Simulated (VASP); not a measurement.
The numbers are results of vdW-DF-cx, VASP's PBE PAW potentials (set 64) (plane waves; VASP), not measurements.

VASP ran on this input.

**KPOINTS**
```
Automatic mesh
0
Gamma
5 5 5
0 0 0
```

### POSCAR
```
BaZrO3
1
    4.1900000000     0.0000000000     0.0000000000
    0.0000000000     4.1900000000     0.0000000000
    0.0000000000     0.0000000000     4.1900000000
Ba Zr O
1 1 3
Direct
  0.0000000000   0.0000000000   0.0000000000
  0.5000000000   0.5000000000   0.5000000000
  0.5000000000   0.0000000000   0.5000000000
  0.0000000000   0.5000000000   0.5000000000
  0.5000000000   0.5000000000   0.0000000000
```

**INCAR**
```
SYSTEM  =  BaZrO3
PREC  =  Accurate; ENCUT  =  520; LREAL  =  .False.
LASPH  =  .True.
EDIFF  =  1E-6; NELM  =  100; ALGO  =  Normal
LMAXMIX  =  4
ISMEAR  =  0; SIGMA  =  0.05
GGA  =  CX; LUSE_VDW  =  .True.; AGGAC  =  0.0
IBRION  =  2; NSW  =  60; ISIF  =  3
EDIFFG  =  -0.02
LWAVE  =  .False.; LCHARG  =  .False.
```

POTCAR, in this order: Ba_sv Zr_sv O (PBE.64 set). Program: vasp_std.

What VASP printed:

File OSZICAR:
```
       N       E                     dE             d eps       ncg     rms          rms(c)
DAV:   1     0.340285644172E+03    0.34029E+03   -0.22477E+04   480   0.163E+03
DAV:   2    -0.198440806564E+02   -0.36013E+03   -0.35202E+03   632   0.395E+02
DAV:   3    -0.397705687272E+02   -0.19926E+02   -0.19908E+02   768   0.923E+01
DAV:   4    -0.402874316910E+02   -0.51686E+00   -0.51679E+00   696   0.115E+01
DAV:   5    -0.402976506500E+02   -0.10219E-01   -0.10219E-01   672   0.119E+00    0.304E+01
DAV:   6    -0.331559435221E+02    0.71417E+01   -0.44883E+01   600   0.432E+01    0.139E+01
DAV:   7    -0.331153376154E+02    0.40606E-01   -0.32229E+00   712   0.105E+01    0.796E+00
DAV:   8    -0.330939771959E+02    0.21360E-01   -0.31391E-01   640   0.464E+00    0.675E-01
DAV:   9    -0.330927202248E+02    0.12570E-02   -0.54392E-02   696   0.139E+00    0.456E-01
DAV:  10    -0.330943668834E+02   -0.16467E-02   -0.15055E-02   664   0.110E+00    0.241E-01
DAV:  11    -0.330939893026E+02    0.37758E-03   -0.21607E-03   632   0.410E-01    0.375E-02
DAV:  12    -0.330940396514E+02   -0.50349E-04   -0.14597E-04   632   0.956E-02    0.371E-02
DAV:  13    -0.330940395877E+02    0.63681E-07   -0.22821E-05   776   0.356E-02    0.443E-03
DAV:  14    -0.330940399868E+02   -0.39915E-06   -0.19043E-06   520   0.112E-02
   1 F= -.33094040E+02 E0= -.33094040E+02  d E =-.330940E+02
       N       E                     dE             d eps       ncg     rms          rms(c)
DAV:   1    -0.331384034519E+02   -0.44364E-01   -0.14230E+00   528   0.102E+01    0.227E+00
DAV:   2    -0.331013647488E+02    0.37039E-01   -0.17861E-01   584   0.275E+00    0.855E-01
DAV:   3    -0.330935917535E+02    0.77730E-02   -0.23674E-02   672   0.118E+00    0.204E-01
DAV:   4    -0.330930966597E+02    0.49509E-03   -0.72033E-03   768   0.451E-01    0.162E-01
DAV:   5    -0.330933278252E+02   -0.23117E-03   -0.31775E-04   656   0.103E-01    0.913E-02
DAV:   6    -0.330935041036E+02   -0.17628E-03   -0.48189E-04   768   0.121E-01    0.162E-02
DAV:   7    -0.330935100444E+02   -0.59407E-05   -0.55225E-05   688   0.396E-02    0.957E-03
DAV:   8    -0.330935097733E+02    0.27110E-06   -0.87403E-06   584   0.211E-02
   2 F= -.33093510E+02 E0= -.33093510E+02  d E =0.530214E-03
       N       E                     dE             d eps       ncg     rms          rms(c)
DAV:   1    -0.331086015227E+02   -0.15091E-01   -0.41223E-01   528   0.549E+00    0.122E+00
DAV:   2    -0.330977417896E+02    0.10860E-01   -0.51406E-02   576   0.148E+00    0.455E-01
DAV:   3    -0.330955346388E+02    0.22072E-02   -0.67892E-03   672   0.636E-01    0.107E-01
DAV:   4    -0.330954095441E+02    0.12509E-03   -0.19652E-03   768   0.234E-01    0.889E-02
DAV:   5    -0.330954843699E+02   -0.74826E-04   -0.84252E-05   680   0.544E-02    0.476E-02
DAV:   6    -0.330955443643E+02   -0.59994E-04   -0.13128E-04   760   0.618E-02    0.897E-03
DAV:   7    -0.330955478704E+02   -0.35062E-05   -0.12331E-05   680   0.194E-02    0.477E-03
DAV:   8    -0.330955487884E+02   -0.91796E-06   -0.23941E-06   440   0.107E-02
   3 F= -.33095549E+02 E0= -.33095549E+02  d E =-.150880E-02
```

File OUTCAR:
```
------------------------ aborting loop because EDIFF is reached ----------------------------------------
  FORCE on cell =-STRESS in cart. coord.  units (eV):
  Direction    XX          YY          ZZ          XY          YZ          ZX
  --------------------------------------------------------------------------------------
  Total       -0.0004071     -0.0004071     -0.0004071     -0.0000000      0.0000000     -0.0000000
  in kB       -0.0088107     -0.0088107     -0.0088107     -0.0000000      0.0000000     -0.0000000
  external PRESSURE =      -0.0088107 kB  Pullay stress =       0.0000000 kB
  volume of cell :       74.03
      direct lattice vectors                 reciprocal lattice vectors
     4.198898417  0.000000000  0.000000000     0.238157702  0.000000000  0.000000000
    -0.000000000  4.198898417  0.000000000    -0.000000000  0.238157702  0.000000000
    -0.000000000 -0.000000000  4.198898417    -0.000000000 -0.000000000  0.238157702
 POSITION                                       TOTAL-FORCE (eV/Angst)
 -----------------------------------------------------------------------------------
      0.00000      0.00000      0.00000        -0.000000      0.000000      0.000000
      2.09945      2.09945      2.09945         0.000000     -0.000000      0.000000
      2.09945     -0.00000      2.09945        -0.000000     -0.000000      0.000000
     -0.00000      2.09945      2.09945         0.000000     -0.000000      0.000000
      2.09945      2.09945      0.00000        -0.000000      0.000000      0.000000
 -----------------------------------------------------------------------------------
    total drift:                                0.000000     -0.000000     -0.000000
  FREE ENERGIE OF THE ION-ELECTRON SYSTEM (eV)
  ---------------------------------------------------
  free  energy   TOTEN  =       -33.0955487884 eV

  energy  without entropy=      -33.0955487884  energy(sigma->0) =      -33.09554879

 reached required accuracy - stopping structural energy minimisation
```
(Selected blocks of OUTCAR.)

**CONTCAR**
```
BaZrO3
   1.00000000000000
     4.1988984171860864    0.0000000000000000    0.0000000000000000
    -0.0000000000000000    4.1988984171860864    0.0000000000000000
    -0.0000000000000000   -0.0000000000000000    4.1988984171860864
  Ba              Zr              O
     1     1     3
Direct
     0.0000000000000000    0.0000000000000000    0.0000000000000000
     0.5000000000000000    0.5000000000000000    0.5000000000000000
     0.5000000000000000    0.0000000000000000    0.5000000000000000
     0.0000000000000000    0.5000000000000000    0.5000000000000000
     0.5000000000000000    0.5000000000000000    0.0000000000000000
```

The compound is BaZrO3 in the cubic perovskite structure. This run relaxes it. Symmetry was kept, so distortions that lower it aren't found. The start is an ideal cubic cell with a guessed lattice constant of 4.19 Å.
